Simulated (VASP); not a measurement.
# LuAg4 (P1) in VASP: further runs, part 2 of 2

VASP 6.6.1. Earlier steps stand in the parts before.

## (4) Single point, PBE

Input file INCAR:

```
PREC = Accurate
ENCUT = 520
EDIFF = 1E-6
ISMEAR = 0
SIGMA = 0.1
LREAL = False
LASPH = True
NELM = 120
ALGO = Normal
ISIF = 2
LWAVE = False
LCHARG = False
GGA = PE
NBANDS = 42
GGA_COMPAT = False
```

Input file KPOINTS:

```
regular mesh
0
Gamma
  4 3 3
```

Input file POSCAR:

```
LuAg4
1.0
   -0.0025470000     -0.0118550000      4.1745170000
    3.3768740000     -3.3606940000      2.0947230000
    3.3677790000      3.3490510000     -2.0988090000
Ag Lu
4 1
Direct
    0.4189505546      0.8222676460      0.6343031512
    0.1190701522      0.4248093506      0.7877407100
    0.5351428824      0.2161958835      0.4156569510
    0.8431697591      0.6027086049      0.1985030894
    0.0258708024      0.9528318968      0.0536361306
```

Potentials or basis: VASP PAW PBE potentials, release 64 (Ag, Lu).

Launch:

```console
$ cat potpaw_PBE.64/Ag/POTCAR potpaw_PBE.64/Lu/POTCAR > POTCAR
$ mpirun -np 1 vasp_std > vasp.out
```

OUTCAR:

```text
PREC = Accurate
   ENCUT = 520
   EDIFF = 1E-6
   ISMEAR = 0
   LREAL = False
   LASPH = True
   NELM = 120
   ISIF = 2
   GGA = PE

 ion  position               nearest neighbor table
   1  0.419  0.822  0.634-   2 2.68   3 2.78   5 2.82   5 2.84   4 2.87   2 2.98   4 3.03   5 3.07
                             3 3.09   2 3.15   3 3.21   4 3.22
   2  0.119  0.425  0.788-   1 2.68   4 2.69   5 2.83   3 2.91   3 2.92   4 2.95   1 2.98   3 3.13
                             1 3.15   5 3.22   4 3.31   5 3.40
   3  0.535  0.216  0.416-   4 2.65   1 2.78   5 2.87   2 2.91   2 2.92   1 3.09   5 3.11   2 3.13
                             4 3.14   1 3.21   5 3.27   4 3.31
   4  0.843  0.603  0.199-   5 2.55   3 2.65   2 2.69   1 2.87   2 2.95   5 2.98   1 3.03   3 3.14
                             5 3.19   1 3.22   2 3.31   3 3.31
   5  0.026  0.953  0.054-   4 2.55   1 2.82   2 2.83   1 2.84   3 2.87   4 2.98   1 3.07   3 3.11
                             4 3.19   2 3.22   3 3.27   2 3.40

  LATTYP: Found a triclinic cell.
 ALAT       =     7.9277386559
 B/A-ratio  =     0.9937312459
 C/A-ratio  =     1.1969282136
 COS(alpha) =     0.0003325493
 COS(beta)  =     0.6000763788
 COS(gamma) =     0.7841599258

  Lattice vectors:

 A1 = (  -6.7421060000,   0.0234980000,  -4.1704310000)
 A2 = (  -3.3743270000,   3.3725490000,  -6.2692400000)
 A3 = (  -6.7330110000,  -6.6862470000,   0.0231010000)

Analysis of symmetry for initial positions (statically):
=====================================================================
 Subroutine PRICEL returns:
 Original cell was already a primitive cell.

 Routine SETGRP: Setting up the symmetry group for a
 triclinic supercell.

 Subroutine GETGRP returns: Found  1 space group operations
 (whereof  1 operations were pure point group operations)
 out of a pool of  2 trial point group operations.

The static configuration has the point symmetry C_1 .

Analysis of symmetry for dynamics (positions and initial velocities):
=====================================================================
 Subroutine PRICEL returns:
 Original cell was already a primitive cell.

 Routine SETGRP: Setting up the symmetry group for a
 triclinic supercell.

 Subroutine GETGRP returns: Found  1 space group operations
 (whereof  1 operations were pure point group operations)
 out of a pool of  2 trial point group operations.

The dynamic configuration has the point symmetry C_1 .

 Subroutine INISYM returns: Found  1 space group operations
 (whereof  1 operations are pure point group operations),
 and found     1 'primitive' translations

----------------------------------------------------------------------------------------

                                     Primitive cell

  volume of cell :      94.2907

  direct lattice vectors                    reciprocal lattice vectors
    -0.002547000 -0.011855000  4.174517000     0.000404289  0.149982730  0.239974846
     3.376874000 -3.360694000  2.094723000     0.148008106 -0.149044434 -0.000332960
     3.367779000  3.349051000 -2.098809000     0.148524088  0.149560372  0.000515348

  length of vectors
     4.174534610  5.204364190  5.192598310     0.282989239  0.210049407  0.210779447

  position of ions in fractional coordinates (direct lattice)
     0.418950555  0.822267646  0.634303151
     0.119070152  0.424809351  0.787740710
     0.535142882  0.216195883  0.415656951
     0.843169759  0.602708605  0.198503089
     0.025870802  0.952831897  0.053636131
[... 39 lines left out ...]
  0.500000  0.000000  0.000000      1.000000
  0.000000  0.333333  0.000000      2.000000
  0.250000  0.333333 -0.000000      2.000000
  0.500000  0.333333  0.000000      2.000000
[... 11 lines left out ...]
  0.500000 -0.333333  0.333333      2.000000
 -0.250000 -0.333333  0.333333      2.000000
   k-points           NKPTS =     19   k-points in BZ     NKDIM =     19   number of bands    NBANDS=     42
   number of dos      NEDOS =    301   number of ions     NIONS =      5
   total plane-waves  NPLWV =  51200
   dimension x,y,z NGX =    32 NGY =   40 NGZ =   40
   dimension x,y,z NGXF=    64 NGYF=   80 NGZF=   80
   ions per type =               4   1
   NGX,Y,Z   is equivalent  to a cutoff of  12.74, 12.78, 12.81 a.u.
   NGXF,Y,Z  is equivalent  to a cutoff of  25.49, 25.55, 25.61 a.u.
 SYSTEM =  unknown system
   PREC   = accura    normal or accurate (medium, high low for compatibility)
   ISTART =      0    job   : 0-new  1-cont  2-samecut
   ICHARG =      2    charge: 1-file 2-atom 10-const
   ISPIN  =      1    spin polarized calculation?
   LNONCOLLINEAR =      F non collinear calculations
   LSORBIT =      F    spin-orbit coupling
   LASPH  =      T    aspherical Exc in radial PAW
   ENCUT  =  520.0 eV  38.22 Ry    6.18 a.u.   7.76  9.68  9.65*2*pi/ulx,y,z
   NELM   =    120;   NELMIN=  2; NELMDL= -5     # of ELM steps
   EDIFF  = 0.1E-05   stopping-criterion for ELM
   LREAL  =      F    real-space projection
   EDIFFG = 0.1E-04   stopping-criterion for IOM
   NSW    =      0    number of steps for IOM
   IBRION =     -1    ionic relax: 0-MD 1-quasi-New 2-CG
   NFREE  =      0    steps in history (QN), initial steepest desc. (CG)
   ISIF   =      2    stress and relaxation
   ISYM   =      2    0-nonsym 1-usesym 2-fastsym
   POTIM  = 0.5000    time-step for ionic-motion
   TEBEG  =    0.0;   TEEND  =   0.0 temperature during run
   PSTRESS=    0.0 pullay stress
   NELECT =      69.0000    total number of electrons
   NUPDOWN=      -1.0000    fix difference up-down
   EMIN   =  10.00;   EMAX   =-10.00  energy-range for DOS
   EFERMI =   0.00;   METHOD = LEGACY
   ISMEAR =     0;   SIGMA  =   0.10  broadening in eV -4-tet -1-fermi 0-gaus
   EFERMI_NEDOS =   21; number of points for ismear=-14 and -15
   IALGO  =     38    algorithm
   IMIX   =      4    mixing-type and parameters
     AMIX     =   0.40;   BMIX     =  1.00
     AMIX_MAG =   1.60;   BMIX_MAG =  1.00
  volume/ion in A,a.u.               =      18.86       127.26
  Fermi-wavevector in a.u.,A,eV,Ry     =   1.475259  2.787835 29.611566  2.176389
  Thomas-Fermi vector in A             =   2.589930
   LORBIT       =      0    0 simple, 1 ext, 2 COOP (PROOUT), +10 PAW based schemes
   GGA     = PE    functional components
   LHFCALC =     F    Hartree Fock is set to
   AEXX    =    0.0000 exact exchange contribution
   IVDW    =     0    specifies the selected vdW correction
   LEPSILON=     F    determine dielectric tensor
   LRPA    =     F    only Hartree local field effects (RPA)
 non-spin polarized calculation
 Gauss-broadening in eV      SIGMA  =   0.10
  energy-cutoff  :      520.00
  volume of cell :       94.29
 maximum number of plane-waves:      2546
   NGX = 15   NGY = 19   NGZ = 19

 number of electron      68.9999998 magnetization

 Free energy of the ion-electron system (eV)
  ---------------------------------------------------
  ext. energy  EPLUGINS =         0.00000000
  ---------------------------------------------------
  free energy    TOTEN  =       -15.38206360 eV

  energy without entropy =      -15.37185261  energy(sigma->0) =      -15.37695811

 E-fermi :   7.0955     XC(G=0): -11.9071

 val. band max:        6.9023872909   @ k =   0.0000  -0.3333   0.3333
 cond. band min:       7.1297648898   @ k =   0.0000   0.0000   0.3333
 fundamental gap:      0.2273775989
 Fermi energy:         7.0955122458

 k-point     1 :       0.0000    0.0000    0.0000
  band No.  band energies     occupation
      1     -49.4392      2.00000
      2     -20.2086      2.00000
      3     -20.1634      2.00000
      4     -20.1037      2.00000
      5      -0.5533      2.00000
      6       0.9135      2.00000
[... 844 lines left out ...]
     41      12.2120      0.00000
     42      13.1619      0.00000

------------------------ aborting loop because EDIFF is reached ----------------------------------------

  FORCE on cell =-STRESS in cart. coord.  units (eV):
  Direction    XX          YY          ZZ          XY          YZ          ZX
  --------------------------------------------------------------------------------------
  -------------------------------------------------------------------------------------
  Total        3.7491356      5.1822204      5.4914203     -0.3244475     -0.2949746      1.2697094
  in kB       63.7048995     88.0557186     93.3096095     -5.5129760     -5.0121753     21.5747620
  external PRESSURE =      81.6900759 kB  Pullay stress =       0.0000000 kB

 VOLUME and BASIS-vectors are now :
 -----------------------------------------------------------------------------
  energy-cutoff  :      520.00
  volume of cell :       94.29
      direct lattice vectors                 reciprocal lattice vectors
    -0.002547000 -0.011855000  4.174517000     0.000404289  0.149982730  0.239974846
     3.376874000 -3.360694000  2.094723000     0.148008106 -0.149044434 -0.000332960
     3.367779000  3.349051000 -2.098809000     0.148524088  0.149560372  0.000515348

 POSITION                                       TOTAL-FORCE (eV/Angst)
 -----------------------------------------------------------------------------------
      4.91182     -0.64404      2.14006        -0.166645      0.023655     -1.098680
      4.08716      1.20912     -0.26640        -1.059754      0.751036      1.008289
      2.12854      0.65914      1.81445         0.145498      0.450530      1.156014
      2.70164     -1.37072      4.36571         0.095970      1.285667     -2.314598
      3.39816     -3.02285      1.99135         0.984932     -2.510888      1.248975
 -----------------------------------------------------------------------------------
    total drift:                               -0.000118     -0.000017     -0.000409

  FREE ENERGIE OF THE ION-ELECTRON SYSTEM (eV)
  ---------------------------------------------------
  free  energy   TOTEN  =       -15.3820636044 eV

  energy  without entropy=      -15.3718526116  energy(sigma->0) =      -15.37695811
```

Run time: 71 s. Hardware: 1 thread of Intel Xeon Platinum 8375C at 2.90GHz (Ice Lake), shared host; peak memory 0.26 GiB.

Results:

| Quantity | Value |
| --- | --- |
| Free energy | -15.3821 eV |
| Pressure | 8.2 GPa |
| Largest force | 2.972 eV/Å |
| Band gap on the k mesh | zero (an odd number of electrons rules out a gap without spin polarisation) |

Forces in eV/Å, atoms in the order of the input:
```
Ag  -0.167  0.024 -1.099
Ag  -1.060  0.751  1.008
Ag   0.145  0.451  1.156
Ag   0.096  1.286 -2.315
Lu   0.985 -2.511  1.249
```

Stress tensor (GPa, compression positive):
```
 6.37 -0.55  2.16
-0.55  8.81 -0.50
 2.16 -0.50  9.33
```

Caveat: the k points lie up to 0.44 Å⁻¹ apart, too coarse for converged energies and pressures of a metal; spin-orbit coupling is left out, which moves the levels of the heavy elements; forces of over 1 eV/Å act on the atoms, so gaps and moduli don't describe the material at rest.

## (5) Overview

| cell | gap on the mesh (eV) | pressure (GPa) | largest force (eV/Å) |
| --- | --- | --- | --- |
| as given, atomic positions A | none | 9.5 | 3.44 |
| as given, atomic positions B | none | 8.9 | 3.24 |
| as given, atomic positions C | none | 8.2 | 2.97 |

Alike in all rows: task single point; level PBE; potentials or basis VASP PAW PBE potentials, release 64 (Ag, Lu); no spin polarisation; k mesh 4 × 3 × 3; cutoff (eV) 520; smearing gaussian 0.1 eV.

Caveats: all runs use coarse meshes; spin-orbit coupling is left out, which moves the levels of the heavy elements; forces of over 1 eV/Å act on the atoms, so gaps and moduli don't describe the material at rest.

Total energies depend on the potentials used, so only differences within one code and one set of settings carry meaning.

The gap in the log of VASP goes by the Fermi energy; the results here count the filled bands.